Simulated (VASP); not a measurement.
# LiTi (Imma) in VASP: further runs

LiTi is run at these levels: PBEsol; tasks: single point, relaxation of cell and atoms.

Everything below comes from runs of VASP 6.6.1. Logs are shortened: lines on timing, memory, paths and dates and some standing lists are left out, and cuts for length are marked.

## (1) The cell of the first run

It takes space group Imma (No. 74, orthorhombic). The conventional cell has a = 5.712 Å, b = 7.684 Å, c = 5.896 Å, α = 90.00°, β = 90.00°, γ = 90.00°. Within 3.9 Å of Ti (site symmetry 2/m) lie 6 Ti at 2.81 to 3.84 Å and 8 Li at 2.81 to 2.95 Å. Ti (site symmetry 2/m) has 6 Ti at 2.81 to 2.86 Å and 8 Li at 2.81 to 3.84 Å within 3.9 Å. Li (site symmetry 2/m) has 8 Ti at 2.81 to 3.84 Å and 6 Li at 2.81 to 2.86 Å within 3.9 Å. Li (site symmetry 2/m) has 8 Ti at 2.81 to 2.95 Å and 6 Li at 2.81 to 3.84 Å within 3.9 Å.

## (2) Single point, PBEsol

The input, INCAR:

```
SYSTEM = LiTi
PREC = Accurate ; ENCUT = 750
EDIFF = 1E-6 ; ISMEAR = -1
SIGMA = 0.1 ; LREAL = .FALSE.
LASPH = .TRUE. ; NELM = 120
ALGO = Normal ; ISIF = 2
LWAVE = .FALSE. ; LCHARG = .FALSE.
GGA = PS ; NBANDS = 40
GGA_COMPAT = .FALSE.
```

The input, KPOINTS:

```
regular mesh
0
G
  5 5 5
  0 0 0
```

The input, POSCAR:

```
LiTi
1.0
   -0.0647990716      3.8418759159      4.1041436246
    4.0393445530      0.0000000000      4.0393445530
    4.1041436246      3.8418759159     -0.0647990716
Ti Li
4 4
Direct
    0.0000000000      0.0000000000      0.0000000000
    0.5000000000      0.0000000000      0.0000000000
    0.5000000000      0.5000000000      0.0000000000
    0.5000000000      0.5000000000      0.5000000000
    0.0000000000      0.0000000000      0.5000000000
    0.0000000000      0.5000000000      0.0000000000
    0.0000000000      0.5000000000      0.5000000000
    0.5000000000      0.0000000000      0.5000000000
```

Potentials or basis: VASP PAW PBE potentials, release 64 (Ti_sv, Li_sv).

On the command line:

```bash
$ cat potpaw_PBE.64/Ti_sv/POTCAR potpaw_PBE.64/Li_sv/POTCAR > POTCAR
$ mpirun -np 1 vasp_std > vasp.out
```

OUTCAR:

```text
SYSTEM = LiTi
   PREC = Accurate
   ENCUT = 750
   EDIFF = 1E-6
   ISMEAR = -1
   LREAL = .FALSE.
   LASPH = .TRUE.
   NELM = 120
   ISIF = 2
   GGA = PS

 ion  position               nearest neighbor table
   1  0.000  0.000  0.000-   2 2.81   2 2.81   3 2.81   3 2.81
   2  0.500  0.000  0.000-   1 2.81   1 2.81   4 2.81   4 2.81   3 2.86   3 2.86
   3  0.500  0.500  0.000-   4 2.81   4 2.81   1 2.81   1 2.81   2 2.86   2 2.86
   4  0.500  0.500  0.500-   3 2.81   3 2.81   2 2.81   2 2.81
   5  0.000  0.000  0.500-
   6  0.000  0.500  0.000-
   7  0.000  0.500  0.500-
   8  0.500  0.000  0.500-

  LATTYP: Found a body centered orthorhombic cell.
 ALAT       =     5.7124958500
 B/A-ratio  =     1.0320839536
 C/A-ratio  =     1.3450778843

  Lattice vectors:

 A1 = (   4.1041436246,  -3.8418759159,  -0.0647990716)
 A2 = (  -4.1041436246,  -3.8418759159,   0.0647990716)
 A3 = (   0.0647990716,   3.8418759159,  -4.1041436246)

Analysis of symmetry for initial positions (statically):
=====================================================================
 Subroutine PRICEL returns:
 Original cell was already a primitive cell.

 Routine SETGRP: Setting up the symmetry group for a
 body centered orthorhombic supercell.

 Subroutine GETGRP returns: Found  8 space group operations
 (whereof  4 operations were pure point group operations)
 out of a pool of  8 trial point group operations.

The static configuration has the point symmetry C_2h.
 The point group associated with its full space group is D_2h.

Analysis of symmetry for dynamics (positions and initial velocities):
=====================================================================
 Subroutine PRICEL returns:
 Original cell was already a primitive cell.

 Routine SETGRP: Setting up the symmetry group for a
 body centered orthorhombic supercell.

 Subroutine GETGRP returns: Found  8 space group operations
 (whereof  4 operations were pure point group operations)
 out of a pool of  8 trial point group operations.

The dynamic configuration has the point symmetry C_2h.
 The point group associated with its full space group is D_2h.

 Subroutine INISYM returns: Found  8 space group operations
 (whereof  4 operations are pure point group operations),
 and found     1 'primitive' translations

----------------------------------------------------------------------------------------

                                     Primitive cell

  volume of cell :     129.3928

  direct lattice vectors                    reciprocal lattice vectors
    -0.064799072  3.841875916  4.104143625    -0.119934486  0.130144755  0.119934486
     4.039344553  0.000000000  4.039344553     0.123782459 -0.130144755  0.123782459
     4.104143625  3.841875916 -0.064799072     0.119934486  0.130144755 -0.119934486

  length of vectors
     5.622117427  5.712495850  5.622117427     0.213790129  0.218132646  0.213790129

  position of ions in fractional coordinates (direct lattice)
     0.000000000  0.000000000  0.000000000
     0.500000000  0.000000000  1.000000000
     0.500000000  0.500000000  1.000000000
     0.500000000  0.500000000  0.500000000
     1.000000000  0.000000000  0.500000000
     0.000000000  0.500000000  0.000000000
     1.000000000  0.500000000  0.500000000
     0.500000000  0.000000000  0.500000000

  ion indices of the primitive-cell ions
   primitive index   ion index
                 1           1
                 2           2
                 3           3
                 4           4
                 5           5
                 6           6
                 7           7
                 8           8

----------------------------------------------------------------------------------------

 KPOINTS: regular mesh

Automatic generation of k-mesh.
 Grid dimensions read from file:
 generate k-points for:    5    5    5

 Generating k-lattice:

  Cartesian coordinates                     Fractional coordinates (reciprocal lattice)
    -0.023986897  0.026028951  0.023986897     0.200000000  0.000000000 -0.000000000
     0.024756492 -0.026028951  0.024756492     0.000000000  0.200000000  0.000000000
     0.023986897  0.026028951 -0.023986897     0.000000000  0.000000000  0.200000000

  Length of vectors
     0.042758026  0.043626529  0.042758026

  Shift w.r.t. Gamma in fractional coordinates (k-lattice)
     0.000000000  0.000000000  0.000000000

 Subroutine IBZKPT returns following result:
 ===========================================

 Found     27 irreducible k-points:

 Following reciprocal coordinates:
            Coordinates               Weight
  0.000000  0.000000  0.000000      1.000000
  0.200000  0.000000 -0.000000      4.000000
  0.400000  0.000000 -0.000000      4.000000
  0.000000  0.200000  0.000000      4.000000
  0.200000  0.200000  0.000000      4.000000
  0.400000  0.200000  0.000000      8.000000
[... 16 lines left out ...]
  0.400000 -0.200000  0.200000      8.000000
 -0.400000 -0.200000  0.200000      4.000000
 [... further k-points ...]
   k-points           NKPTS =     27   k-points in BZ     NKDIM =     27   number of bands    NBANDS=     40
   number of dos      NEDOS =    301   number of ions     NIONS =      8
   total plane-waves  NPLWV = 135000
   dimension x,y,z NGX =    50 NGY =   54 NGZ =   50
   dimension x,y,z NGXF=   100 NGYF=  108 NGZF=  100
   ions per type =               4   4
   NGX,Y,Z   is equivalent  to a cutoff of  14.78, 15.72, 14.78 a.u.
   NGXF,Y,Z  is equivalent  to a cutoff of  29.57, 31.43, 29.57 a.u.
 SYSTEM =  LiTi
   PREC   = accura    normal or accurate (medium, high low for compatibility)
   ISTART =      0    job   : 0-new  1-cont  2-samecut
   ICHARG =      2    charge: 1-file 2-atom 10-const
   ISPIN  =      1    spin polarized calculation?
   LNONCOLLINEAR =      F non collinear calculations
   LSORBIT =      F    spin-orbit coupling
   LASPH  =      T    aspherical Exc in radial PAW
   ENCUT  =  750.0 eV  55.12 Ry    7.42 a.u.  12.55 12.76 12.55*2*pi/ulx,y,z
   NELM   =    120;   NELMIN=  2; NELMDL= -5     # of ELM steps
   EDIFF  = 0.1E-05   stopping-criterion for ELM
   LREAL  =      F    real-space projection
   EDIFFG = 0.1E-04   stopping-criterion for IOM
   NSW    =      0    number of steps for IOM
   IBRION =     -1    ionic relax: 0-MD 1-quasi-New 2-CG
   NFREE  =      0    steps in history (QN), initial steepest desc. (CG)
   ISIF   =      2    stress and relaxation
   ISYM   =      2    0-nonsym 1-usesym 2-fastsym
   POTIM  = 0.5000    time-step for ionic-motion
   TEBEG  =    0.0;   TEEND  =   0.0 temperature during run
   PSTRESS=    0.0 pullay stress
   NELECT =      60.0000    total number of electrons
   NUPDOWN=      -1.0000    fix difference up-down
   EMIN   =  10.00;   EMAX   =-10.00  energy-range for DOS
   EFERMI =   0.00;   METHOD = LEGACY
   ISMEAR =    -1;   SIGMA  =   0.10  broadening in eV -4-tet -1-fermi 0-gaus
   EFERMI_NEDOS =   21; number of points for ismear=-14 and -15
   IALGO  =     38    algorithm
   IMIX   =      4    mixing-type and parameters
     AMIX     =   0.40;   BMIX     =  1.00
     AMIX_MAG =   1.60;   BMIX_MAG =  1.00
  volume/ion in A,a.u.               =      16.17       109.15
  Fermi-wavevector in a.u.,A,eV,Ry     =   1.267132  2.394532 21.845834  1.605624
  Thomas-Fermi vector in A             =   2.400296
   LORBIT       =      0    0 simple, 1 ext, 2 COOP (PROOUT), +10 PAW based schemes
   GGA     = PS    functional components
   LHFCALC =     F    Hartree Fock is set to
   AEXX    =    0.0000 exact exchange contribution
   IVDW    =     0    specifies the selected vdW correction
   LEPSILON=     F    determine dielectric tensor
   LRPA    =     F    only Hartree local field effects (RPA)
 non-spin polarized calculation
  energy-cutoff  :      750.00
  volume of cell :      129.39
 maximum number of plane-waves:      6075
 NGX is ok and might be reduce to    50
   NGX = 25   NGY = 25   NGZ = 25

 number of electron      60.0000012 magnetization

 Free energy of the ion-electron system (eV)
  ---------------------------------------------------
  ext. energy  EPLUGINS =         0.00000000
  ---------------------------------------------------
  free energy    TOTEN  =       -37.81256276 eV

  energy without entropy =      -37.43037019  energy(sigma->0) =      -37.62146647

 E-fermi :   4.8165     XC(G=0):  -9.9230

 val. band max:        4.8041019840   @ k =   0.2000   0.4000   0.2000
 cond. band min:       4.8173966614   @ k =  -0.2000   0.4000   0.0000
 fundamental gap:      0.0132946774
 Fermi energy:         4.8165030766

 k-point     1 :       0.0000    0.0000    0.0000
  band No.  band energies     occupation
      1     -51.7206      2.00000
      2     -51.7042      2.00000
      3     -51.4613      2.00000
      4     -51.4252      2.00000
      5     -39.7498      2.00000
      6     -39.7342      2.00000
[... 32 lines left out ...]
     39       7.0471      0.00000
     40       7.1064      0.00000

 k-point     2 :       0.2000    0.0000   -0.0000
  band No.  band energies     occupation
      1     -51.7180      2.00000
      2     -51.7044      2.00000
      3     -51.4638      2.00000
      4     -51.4252      2.00000
      5     -39.7498      2.00000
      6     -39.7342      2.00000
[... 32 lines left out ...]
     39       7.0926      0.00000
     40       7.1500      0.00000

 k-point     3 :       0.4000    0.0000   -0.0000
  band No.  band energies     occupation
      1     -51.7135      2.00000
      2     -51.7051      2.00000
      3     -51.4679      2.00000
      4     -51.4253      2.00000
      5     -39.7497      2.00000
      6     -39.7343      2.00000
[... 853 lines left out ...]
  band No.  band energies     occupation
      1     -51.7081      2.00000
      2     -51.7056      2.00000
      3     -51.4691      2.00000
      4     -51.4291      2.00000
      5     -39.7480      2.00000
      6     -39.7358      2.00000
[... 32 lines left out ...]
     39       6.5144      0.00000
     40       6.8095      0.00000

 k-point    24 :      -0.4000   -0.2000    0.2000
  band No.  band energies     occupation
      1     -51.7110      2.00000
      2     -51.7047      2.00000
      3     -51.4668      2.00000
      4     -51.4293      2.00000
      5     -39.7481      2.00000
      6     -39.7358      2.00000
[... 32 lines left out ...]
     39       6.7325      0.00000
     40       6.9250      0.00000

 [... further k-points ...]

------------------------ aborting loop because EDIFF is reached ----------------------------------------

  FORCE on cell =-STRESS in cart. coord.  units (eV):
  Direction    XX          YY          ZZ          XY          YZ          ZX
  --------------------------------------------------------------------------------------
  -------------------------------------------------------------------------------------
  Total       -0.1335867     -0.1585806     -0.1335867      0.0000000      0.0000000     -0.0057582
  in kB       -1.6541071     -1.9635886     -1.6541071      0.0000000      0.0000000     -0.0712993
  external PRESSURE =      -1.7572676 kB  Pullay stress =       0.0000000 kB

 VOLUME and BASIS-vectors are now :
 -----------------------------------------------------------------------------
  energy-cutoff  :      750.00
  volume of cell :      129.39
      direct lattice vectors                 reciprocal lattice vectors
    -0.064799072  3.841875916  4.104143625    -0.119934486  0.130144755  0.119934486
     4.039344553  0.000000000  4.039344553     0.123782459 -0.130144755  0.123782459
     4.104143625  3.841875916 -0.064799072     0.119934486  0.130144755 -0.119934486

 POSITION                                       TOTAL-FORCE (eV/Angst)
 -----------------------------------------------------------------------------------
      0.00000      0.00000      0.00000         0.000000     -0.000000     -0.000000
     -0.03240      1.92094      2.05207        -0.000000      0.000000      0.000000
      1.98727      1.92094      4.07174        -0.000000     -0.000000     -0.000000
      4.03934      3.84188      4.03934         0.000000     -0.000000      0.000000
      2.05207      1.92094     -0.03240        -0.000000      0.000000      0.000000
      2.01967      0.00000      2.01967        -0.000000      0.000000      0.000000
      4.07174      1.92094      1.98727        -0.000000      0.000000      0.000000
      2.01967      3.84188      2.01967        -0.000000      0.000000      0.000000
 -----------------------------------------------------------------------------------
    total drift:                                0.000000     -0.000000      0.000000

  FREE ENERGIE OF THE ION-ELECTRON SYSTEM (eV)
  ---------------------------------------------------
  free  energy   TOTEN  =       -37.8125627593 eV

  energy  without entropy=      -37.4303701887  energy(sigma->0) =      -37.62146647
```

Wall time 10 min (1 thread of Intel Xeon Platinum 8488C (Sapphire Rapids), shared host); peak memory 0.46 GiB.

Results:

| Property | Result |
| --- | --- |
| Free energy | -37.8126 eV |
| Pressure | -0.2 GPa |
| Band gap on the k mesh | zero (bands 30 and 31 overlap by 0.36 eV) |

Caveat: the PAW data sets were made with another functional, which shifts forces and pressure a little.

## (3) Relaxation of cell and atoms, PBEsol

This run uses another cell than the first one, of 19.53 Å³/atom.

The input, INCAR:

```
SYSTEM = LiTi
  ALGO = Normal
  EDIFF = 1E-7
  EDIFFG = -0.02
  ENCUT = 750
  GGA = PS
  GGA_COMPAT = .False.
  IBRION = 2
  ISIF = 3
  ISMEAR = -1
  LASPH = .True.
  LCHARG = .False.
  LREAL = .False.
  LWAVE = .False.
  NELM = 120
  NELMIN = 4
  NSW = 80
  PREC = Accurate
  SIGMA = 0.1
```

The input, KPOINTS:

```
k-points
0
Gamma
  5 5 5
  0 0 0
```

POSCAR, as its differences from that of step 2:

```diff
@@ -2,5 +2,5 @@
 1.0
-   -0.0647990716      3.8418759159      4.1041436246
-    4.0393445530      0.0000000000      4.0393445530
-    4.1041436246      3.8418759159     -0.0647990716
+    0.0000000000      4.2750000000      4.2750000000
+    4.2750000000      0.0000000000      4.2750000000
+    4.2750000000      4.2750000000      0.0000000000
 Ti Li
```

Potentials or basis: VASP PAW PBE potentials, release 64 (Ti_sv, Li_sv).

On the command line:

```bash
$ cat potpaw_PBE.64/Ti_sv/POTCAR potpaw_PBE.64/Li_sv/POTCAR > POTCAR
$ mpirun -np 1 vasp_std > vasp.out
```

OUTCAR:

```text
SYSTEM = LiTi
   EDIFF = 1E-7
   EDIFFG = -0.02
   ENCUT = 750
   GGA = PS
   IBRION = 2
   ISIF = 3
   ISMEAR = -1
   LASPH = .True.
   LREAL = .False.
   NELM = 120
   NELMIN = 4
   NSW = 80
   PREC = Accurate

 ion  position               nearest neighbor table
   1  0.000  0.000  0.000-
   2  0.500  0.000  0.000-
   3  0.500  0.500  0.000-
   4  0.500  0.500  0.500-
   5  0.000  0.000  0.500-
   6  0.000  0.500  0.000-
   7  0.000  0.500  0.500-
   8  0.500  0.000  0.500-

  LATTYP: Found a face centered cubic cell.
 ALAT       =     8.5500000000

  Lattice vectors:

[... 529 lines left out ...]
 number of electron      60.0000000 magnetization

 Free energy of the ion-electron system (eV)
  ---------------------------------------------------
  ext. energy  EPLUGINS =         0.00000000
  ---------------------------------------------------
  free energy    TOTEN  =       -37.82247826 eV

  energy without entropy =      -37.44185039  energy(sigma->0) =      -37.63216432

 E-fermi :   4.8297     XC(G=0):  -9.9314

 val. band max:        4.8290069229   @ k =   0.0000  -0.4000   0.2000
 cond. band min:       4.8523779104   @ k =  -0.4000   0.2000  -0.4000
 fundamental gap:      0.0233709875
 Fermi energy:         4.8297017705

 k-point     1 :       0.0000    0.0000    0.0000
  band No.  band energies     occupation
      1     -51.7053      2.00000
      2     -51.6890      2.00000
      3     -51.4445      2.00000
      4     -51.4075      2.00000
      5     -39.7294      2.00000
      6     -39.7135      2.00000
[... 925 lines left out ...]
     35       5.7307      0.00024
     36       6.0408      0.00001

 [... further k-points ...]

------------------------ aborting loop because EDIFF is reached ----------------------------------------

  FORCE on cell =-STRESS in cart. coord.  units (eV):
  Direction    XX          YY          ZZ          XY          YZ          ZX
  --------------------------------------------------------------------------------------
  -------------------------------------------------------------------------------------
  Total        0.0287239     -0.0208802      0.0287239     -0.0000000     -0.0000000     -0.0370538
  in kB        0.3563944     -0.2590736      0.3563944     -0.0000000     -0.0000000     -0.4597484
  external PRESSURE =       0.1512384 kB  Pullay stress =       0.0000000 kB
[... 23 lines left out ...]
  FREE ENERGIE OF THE ION-ELECTRON SYSTEM (eV)
  ---------------------------------------------------
  free  energy   TOTEN  =       -37.8224782557 eV

  energy  without entropy=      -37.4418503858  energy(sigma->0) =      -37.63216432

 reached required accuracy - stopping structural energy minimisation
```

OSZICAR:

```text
N       E                     dE             d eps       ncg     rms          rms(c)
DAV:   1     0.773796993954E+03    0.77380E+03   -0.35822E+04  1944   0.234E+03
DAV:   2     0.640058989593E+02   -0.70979E+03   -0.70140E+03  1944   0.653E+02
[... 119 lines left out ...]
DAV:   4    -0.378216320360E+02    0.25330E-01   -0.14656E-01  2580   0.265E+00    0.196E-01
DAV:   5    -0.378225132316E+02   -0.88120E-03   -0.15544E-02  2752   0.829E-01    0.113E-01
DAV:   6    -0.378224827542E+02    0.30477E-04   -0.12488E-03  3244   0.200E-01    0.495E-02
DAV:   7    -0.378224791955E+02    0.35587E-05   -0.17690E-04  2880   0.822E-02    0.174E-02
DAV:   8    -0.378224780754E+02    0.11201E-05   -0.21203E-05  3060   0.408E-02    0.424E-03
DAV:   9    -0.378224782774E+02   -0.20201E-06   -0.34226E-06  2724   0.113E-02    0.210E-03
DAV:  10    -0.378224782557E+02    0.21661E-07   -0.25067E-07  1740   0.466E-03
   9 F= -.37822478E+02 E0= -.37632164E+02  d E =-.470086E-02
```

Wall time 80 min (1 thread of Intel Xeon Platinum 8488C (Sapphire Rapids), shared host); peak memory 0.53 GiB.

What came out:

* Free energy: -37.8225 eV
* Relaxed volume: 16.14 Å³/atom
* Relaxed cell: a = 5.622 Å, b = 5.704 Å, c = 5.622 Å, α = 59.52°, β = 63.03°, γ = 59.52°
* Space group after relaxing (to 0.1 Å): Imma (No. 74)
* Energy gained by relaxing: 98.0 meV/atom
* Ionic steps: 9
* Pressure after relaxing: 0.0 GPa
* Band gap on the k mesh: zero (bands 30 and 31 overlap by 0.37 eV)

Step by step:
```csv
step,energy change (eV),largest force (eV/Å),pressure (GPa),volume (Å³)
1,0.0000,0.0000,-7.55,156.26
2,-0.7003,0.0000,-2.81,136.35
3,-0.7717,0.0000,-0.26,129.56
4,-0.7725,0.0000,0.08,128.75
5,-0.7748,0.0000,0.06,128.84
6,-0.7787,0.0000,-0.01,129.12
7,-0.7790,0.0000,-0.03,129.21
8,-0.7812,0.0000,-0.02,129.20
9,-0.7837,0.0000,0.02,129.13
```

Final structure:
```
Ti Li
1.0
    -0.06142    3.85184    4.09460
     4.03318    0.00000    4.03318
     4.09460    3.85184   -0.06142
Ti Li
4 4
Direct
  0.00000 0.00000 0.00000
  0.50000 0.00000 0.00000
  0.50000 0.50000 0.00000
  0.50000 0.50000 0.50000
  0.00000 0.00000 0.50000
  0.00000 0.50000 0.00000
  0.00000 0.50000 0.50000
  0.50000 0.00000 0.50000
```

Caveat: the volume moved by over 15 % at a fixed basis, so the end points are rough; the PAW data sets were made with another functional, which shifts forces and pressure a little.

The gap in the log of VASP goes by the Fermi energy; the results here count the filled bands.